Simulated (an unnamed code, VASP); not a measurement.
**Cross-check of CsHfCl3 between VASP and the unnamed code**

Wanted: the spread between two codes on one cell, functional and k mesh. The cell is generated by rule, not measured, and may not be a known phase. The cell is taken from a series of runs on this material, whose earlier steps may have relaxed, scaled, displaced or heated it; both programs get it as it stands.

Method: plane waves, with VASP 6.6.1 beside it; LDA, in the unnamed code.

The structure was built from a prototype and need not be the compound's stable phase.

### 1. The starting structure

Symmetry: Pm-3m, No. 221, cubic system. The conventional cell has a = 5.366 Å, b = 5.366 Å, c = 5.366 Å, α = 90.00°, β = 90.00°, γ = 90.00°. Nearest to Cs lie 12 Cl at 3.79 Å. Hf has 6 Cl at 2.68 Å nearest. Nearest to Cl lie 2 Hf at 2.68 Å and 4 Cs at 3.79 Å. Farther neighbours and most contacts between anions are not listed.

As a file:

```
Cs Hf Cl
1.0
     5.36580    0.00000    0.00000
     0.00000    5.36580    0.00000
     0.00000    0.00000    5.36580
Cs Hf Cl
1 1 3
Direct
  0.00000 0.00000 0.00000
  0.50000 0.50000 0.50000
  0.50000 0.50000 0.00000
  0.50000 0.00000 0.50000
  0.00000 0.50000 0.50000
```

### 2. VASP: relaxation of cell and atoms, LDA

The relaxed volume is the usual yardstick between codes: in a stiff, nearly cubic crystal its relative difference is about their pressure difference at one cell divided by the bulk modulus.

Lines of VASP's logs that name or quote its potential files are left out.

INCAR reads:

```
SYSTEM = CsHfCl3
ALGO = Normal
EDIFF = 1E-7
EDIFFG = -0.01
ENCUT = 600
GGA = CA
IBRION = 2
ISIF = 3
ISMEAR = -1
LASPH = .True.
LCHARG = .False.
LREAL = .False.
LWAVE = .False.
NELM = 60
NSW = 100
PREC = Accurate
SIGMA = 0.02
```

POSCAR reads:

```
CsHfCl3
1.0
    5.3658000000      0.0000000000      0.0000000000
    0.0000000000      5.3658000000      0.0000000000
    0.0000000000      0.0000000000      5.3658000000
Cs Hf Cl
1 1 3
Direct
    0.0000000000      0.0000000000      0.0000000000
    0.5000000000      0.5000000000      0.5000000000
    0.5000000000      0.5000000000      0.0000000000
    0.5000000000      0.0000000000      0.5000000000
    0.0000000000      0.5000000000      0.5000000000
```

KPOINTS reads:

```
k-points
0
Gamma
  4 4 4
  0 0 0
```

The projector-augmented-wave data sets are Cs_sv, Hf_pv and Cl (LDA family, release 64).

Started as:

```
mpirun -np 1 vasp_std > vasp.out
```

Numbers of over 12 decimals in the logs are rounded to 6 here.

What it wrote:

```text
[banner, memory and clock lines left out]
POSCAR found type information on POSCAR CsHfCl
 POSCAR found :  3 types and       5 ions
 LDA part: xc-table for (Slater(with rela. corr.)+CA(PZ))
 , standard interpolation
 POSCAR, INCAR and KPOINTS ok, starting setup
 FFT: planning ... GRIDC
 FFT: planning ... GRID_SOFT
 FFT: planning ... GRID
 WAVECAR not read
 entering main loop
N       E                     dE             d eps       ncg     rms          rms(c)
DAV:   1     0.277033626739E+03    0.27703E+03   -0.20616E+04   480   0.164E+03
DAV:   2    -0.459260350730E+01   -0.28163E+03   -0.27837E+03   704   0.299E+02
DAV:   3    -0.256535278183E+02   -0.21061E+02   -0.20946E+02   576   0.779E+01
DAV:   4    -0.260706719365E+02   -0.41714E+00   -0.41174E+00   640   0.114E+01
DAV:   5    -0.260831148977E+02   -0.12443E-01   -0.12437E-01   624   0.171E+00    0.233E+01
DAV:   6    -0.252115856868E+02    0.87153E+00   -0.28390E+00   624   0.627E+00    0.169E+01
DAV:   7    -0.251749505608E+02    0.36635E-01   -0.43681E-01   600   0.281E+00    0.532E+00
DAV:   8    -0.251621560489E+02    0.12795E-01   -0.83492E-02   608   0.125E+00    0.553E-01
DAV:   9    -0.251616019145E+02    0.55413E-03   -0.53131E-03   632   0.354E-01    0.112E-01
DAV:  10    -0.251615655810E+02    0.36334E-04   -0.38807E-04   632   0.919E-02    0.874E-02
DAV:  11    -0.251615663936E+02   -0.81268E-06   -0.77964E-05   632   0.445E-02    0.460E-02
DAV:  12    -0.251615646468E+02    0.17469E-05   -0.18442E-05   608   0.197E-02    0.395E-03
DAV:  13    -0.251615647196E+02   -0.72799E-07   -0.75008E-07   624   0.486E-03
   1 F= -.25161565E+02 E0= -.25159034E+02  d E =-.251616E+02
       N       E                     dE             d eps       ncg     rms          rms(c)
DAV:   1    -0.374028535422E+02   -0.12241E+02   -0.26093E+02   528   0.987E+01    0.315E+01
DAV:   2    -0.281980813639E+02    0.92048E+01   -0.20267E+01   512   0.234E+01    0.907E+00
DAV:   3    -0.263262114610E+02    0.18719E+01   -0.55566E+00   544   0.119E+01    0.596E+00
DAV:   4    -0.261935280988E+02    0.13268E+00   -0.33221E-01   600   0.327E+00    0.369E+00
DAV:   5    -0.261796856556E+02    0.13842E-01   -0.61966E-02   576   0.132E+00    0.405E-01
DAV:   6    -0.261779404255E+02    0.17452E-02   -0.84873E-03   592   0.458E-01    0.180E-01
DAV:   7    -0.261779290401E+02    0.11385E-04   -0.21318E-04   584   0.849E-02    0.485E-02
DAV:   8    -0.261779245987E+02    0.44414E-05   -0.22150E-05   624   0.240E-02    0.184E-02
DAV:   9    -0.261779242140E+02    0.38468E-06   -0.43020E-06   584   0.105E-02    0.601E-03
DAV:  10    -0.261779240762E+02    0.13781E-06   -0.80328E-07   608   0.445E-03    0.162E-03
DAV:  11    -0.261779240749E+02    0.12906E-08   -0.30043E-08   376   0.959E-04
   2 F= -.26177924E+02 E0= -.26174951E+02  d E =-.101636E+01
       N       E                     dE             d eps       ncg     rms          rms(c)
DAV:   1    -0.262350535801E+02   -0.57130E-01   -0.11614E+00   560   0.637E+00    0.235E+00
DAV:   2    -0.261934036174E+02    0.41650E-01   -0.91867E-02   552   0.161E+00    0.667E-01
DAV:   3    -0.261845793648E+02    0.88243E-02   -0.24504E-02   600   0.789E-01    0.335E-01
DAV:   4    -0.261840888475E+02    0.49052E-03   -0.12659E-03   592   0.198E-01    0.281E-01
DAV:   5    -0.261839908881E+02    0.97959E-04   -0.18030E-04   608   0.700E-02    0.262E-02
DAV:   6    -0.261839894517E+02    0.14364E-05   -0.18766E-05   584   0.225E-02    0.768E-03
DAV:   7    -0.261839893092E+02    0.14248E-06   -0.18191E-06   632   0.748E-03    0.568E-03
DAV:   8    -0.261839892892E+02    0.19966E-07   -0.15988E-07   432   0.220E-03
   3 F= -.26183989E+02 E0= -.26181116E+02  d E =-.102242E+01
[... lines that VASP prints between these steps are left out, but for these:]
 reached required accuracy - stopping structural energy minimisation
```

OUTCAR, selected parts (step 2):

```text
 ion  position               nearest neighbor table
   1  0.000  0.000  0.000-
   2  0.500  0.500  0.500-   3 2.68   4 2.68   5 2.68   3 2.68   4 2.68   5 2.68
   3  0.500  0.500  0.000-   2 2.68   2 2.68
   4  0.500  0.000  0.500-   2 2.68   2 2.68
   5  0.000  0.500  0.500-   2 2.68   2 2.68

----------------------------------------------------------------------------------------

  volume of cell :     154.4911

  direct lattice vectors                    reciprocal lattice vectors
     5.365800000  0.000000000  0.000000000     0.186365500  0.000000000  0.000000000
     0.000000000  5.365800000  0.000000000     0.000000000  0.186365500  0.000000000
     0.000000000  0.000000000  5.365800000     0.000000000  0.000000000  0.186365500

 Following reciprocal coordinates:
            Coordinates               Weight
  0.000000  0.000000  0.000000      1.000000
  0.250000  0.000000  0.000000      6.000000
  0.500000  0.000000  0.000000      3.000000
  0.250000  0.250000  0.000000     12.000000
  0.500000  0.250000  0.000000     12.000000
  0.500000  0.500000  0.000000      3.000000
  0.250000  0.250000  0.250000      8.000000
  0.500000  0.250000  0.250000     12.000000
  0.500000  0.500000  0.250000      6.000000
  0.500000  0.500000  0.500000      1.000000
   k-points           NKPTS =     10   k-points in BZ     NKDIM =     10   number of bands    NBANDS=     24
   number of dos      NEDOS =    301   number of ions     NIONS =      5
   total plane-waves  NPLWV = 110592
   dimension x,y,z NGX =    48 NGY =   48 NGZ =   48
   dimension x,y,z NGXF=    96 NGYF=   96 NGZF=   96
   ions per type =               1   1   3
   NGX,Y,Z   is equivalent  to a cutoff of  14.87, 14.87, 14.87 a.u.
   NGXF,Y,Z  is equivalent  to a cutoff of  29.74, 29.74, 29.74 a.u.
 SYSTEM =  CsHfCl3
[...]
14      -0.3200      2.00000
     15      -0.3200      2.00000
     16      -0.2540      2.00000
     17      -0.2465      2.00000
     18       0.3173      2.00000
     19       0.3173      2.00000
     20       4.6442      2.00000
     21       5.4669      2.00000
     22       5.4669      2.00000
     23       7.0311      0.00000
     24       7.1336      0.00000

 k-point     3 :       0.5000    0.0000    0.0000
  band No.  band energies     occupation
      1     -26.2180      2.00000
      2     -26.1935      2.00000
      3     -26.1935      2.00000
      4     -17.4620      2.00000
      5     -12.7329      2.00000
      6     -12.1983      2.00000
      7     -12.0520      2.00000
      8      -4.4289      2.00000
      9      -4.4289      2.00000
     10      -4.3341      2.00000
     11      -2.5564      2.00000
     12      -1.3458      2.00000
     13      -1.3458      2.00000
     14      -0.7755      2.00000
     15      -0.4918      2.00000
     16      -0.4918      2.00000
     17      -0.3948      2.00000
     18       0.1482      2.00000
     19       0.1482      2.00000
     20       4.7483      2.00000
     21       6.6022      0.00000
     22       6.6022      0.00000
     23       7.0579      0.00000
     24       7.2590      0.00000

 k-point     4 :       0.2500    0.2500    0.0000
  band No.  band energies     occupation
      1     -26.2058      2.00000
      2     -26.2058      2.00000
      3     -26.1935      2.00000
      4     -17.4648      2.00000
      5     -12.6682      2.00000
      6     -12.1629      2.00000
      7     -12.1478      2.00000
      8      -4.5541      2.00000
      9      -4.4319      2.00000
     10      -4.3941      2.00000
     11      -2.2430      2.00000
     12      -1.5600      2.00000
     13      -1.2437      2.00000
     14      -1.1083      2.00000
     15      -0.5308      2.00000
     16      -0.3540      2.00000
     17      -0.0215      2.00000
     18       0.0239      2.00000
     19       0.3323      2.00000
     20       5.4853      2.00000
     21       5.5838      2.00000
     22       5.9868      0.58934
     23       7.1285      0.00000
     24       8.2807      0.00000

 k-point     5 :       0.5000    0.2500    0.0000
  band No.  band energies     occupation
      1     -26.2178      2.00000
      2     -26.2055      2.00000
      3     -26.1933      2.00000
      4     -17.4536      2.00000
      5     -12.5858      2.00000
      6     -12.1555      2.00000
      7     -12.0677      2.00000
      8      -4.5003      2.00000
      9      -4.4531      2.00000
     10      -4.3633      2.00000
     11      -2.7662      2.00000
     12      -1.6941      2.00000
     13      -1.5795      2.00000
     14      -1.2284      2.00000
     15      -0.6866      2.00000
     16      -0.2812      2.00000
     17      -0.2505      2.00000
     18      -0.1152      2.00000
     19       0.3854      2.00000
     20       5.6071      2.00000
     21       6.6241      0.00000
     22       6.9250      0.00000
     23       7.1583      0.00000
     24       9.1306      0.00000

------------------------ aborting loop because EDIFF is reached ----------------------------------------

  FORCE on cell =-STRESS in cart. coord.  units (eV):
  Direction    XX          YY          ZZ          XY          YZ          ZX
  --------------------------------------------------------------------------------------
  augment   -46.48828   -46.48828   -46.48828    -0.00000     0.00000     0.00000
  -------------------------------------------------------------------------------------
  Total       -0.0480058     -0.0480058     -0.0480058      0.0000000      0.0000000     -0.0000000
  in kB       -0.6310533     -0.6310533     -0.6310533      0.0000000      0.0000000     -0.0000000
  external PRESSURE =      -0.6310533 kB  Pullay stress =       0.0000000 kB

 VOLUME and BASIS-vectors are now :
 -----------------------------------------------------------------------------
  energy-cutoff  :      600.00
  volume of cell :      121.88
      direct lattice vectors                 reciprocal lattice vectors
     4.958069951  0.000000000 -0.000000000     0.201691386  0.000000000 -0.000000000
    -0.000000000  4.958069951 -0.000000000     0.000000000  0.201691386  0.000000000
     0.000000000  0.000000000  4.958069951     0.000000000  0.000000000  0.201691386

 POSITION                                       TOTAL-FORCE (eV/Angst)
 -----------------------------------------------------------------------------------
      0.00000      0.00000      0.00000        -0.000000      0.000000      0.000000
      2.47903      2.47903      2.47903         0.000000      0.000000      0.000000
      2.47903      2.47903     -0.00000        -0.000000      0.000000      0.000000
      2.47903      0.00000      2.47903        -0.000000      0.000000      0.000000
      0.00000      2.47903      2.47903         0.000000      0.000000      0.000000
 -----------------------------------------------------------------------------------
    total drift:                                0.000000     -0.000000     -0.000000

  FREE ENERGIE OF THE ION-ELECTRON SYSTEM (eV)
  ---------------------------------------------------
  free  energy   TOTEN  =       -26.1839892892 eV

  energy  without entropy=      -26.1782432385  energy(sigma->0) =      -26.18111626

 reached required accuracy - stopping structural energy minimisation

[... 5 further parts left out ...]
```

Harder data sets than Hf_pv exist (the GW ones), and pressures, volumes and forces can shift noticeably with them.

(Continued in part 2 of 2.)

[Lines on the potential files, build, host, timing and source positions are cut from VASP's logs without a mark.]

[Logs are printed without paths, hosts, clocks, repeated set-up lines and the standing remarks that a program may print on its own settings, such as how far it seeks lower states.]

[Hosts, paths, dates, database ids (printed as entryN), source tags and the programs' standing remarks are cut or masked in the printed files.]

[VASP runs that did not converge can be left out without a line of their own.]
